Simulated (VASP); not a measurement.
Here is a VASP 6.6.1 calculation.

INCAR

```
SYSTEM = NaAl2Si2
ALGO     = Normal         ! electronic algorithm
EDIFF    = 1E-6           ! SCF threshold, eV
ENCUT    = 520            ! plane-wave cutoff, eV
GGA      = PE             ! functional
ISIF     = 2              ! what is computed and relaxed
ISMEAR   = 1              ! smearing method
LASPH    = .True.         ! aspherical terms in the spheres
LCHARG   = .False.        ! write CHGCAR
LREAL    = .False.        ! projectors in reciprocal space
LWAVE    = .False.        ! write WAVECAR
NBANDS   = 18             ! bands
NELM     = 100            ! most SCF steps
PREC     = Accurate       ! precision mode
SIGMA    = 0.15           ! smearing width, eV
```

The input KPOINTS:

```
k-points
0
Gamma
  3 4 2
  0 0 0
```

POSCAR

```
NaAl2Si2
1.0
    4.3675520000     -0.1200950000     -0.0848100000
   -0.1200950000      4.1792080000     -0.0301240000
   -0.1513450000     -0.0537570000      7.5318660000
Al Si Na
2 2 1
Direct
    0.7348271187      0.2644042360      0.9856620658
    0.2503744615      0.7674956133      0.0153298394
    0.2588984352      0.2293270813      0.2358607316
    0.7358880660      0.7884892918      0.7811871744
    0.2544475173      0.2142280789      0.6274871460
```

Potentials or basis: VASP PAW PBE potentials, release 64 (Al, Si, Na_pv).

Run with:

```sh
$ cat potpaw_PBE.64/Al/POTCAR potpaw_PBE.64/Si/POTCAR potpaw_PBE.64/Na_pv/POTCAR > POTCAR
$ mpirun -np 1 vasp_std > vasp.out
```

Question: What does it give for the pressure?

Answer: -4.8 GPa.

Question: Estimate the band gap on the k mesh.

Answer: None (metal or under the smearing width).

Question: What does it give for the largest force?

Answer: 1.140 eV/Å.

Forces on the atoms (eV/Å):
```
Al   0.146  0.328  0.790
Al  -0.081 -0.376 -0.244
Si  -0.019  0.515 -1.016
Si   0.022 -0.640  0.621
Na  -0.068  0.173 -0.151
```

Caveat: the k mesh is coarse (spacing up to 0.48 Å⁻¹), so the values aren't converged.

Run time: the PBE single point behind this (5 atoms in its input) took 21 s (wall time) on one MPI rank of Intel Xeon 6975P-C (Granite Rapids). The host was shared with other jobs.
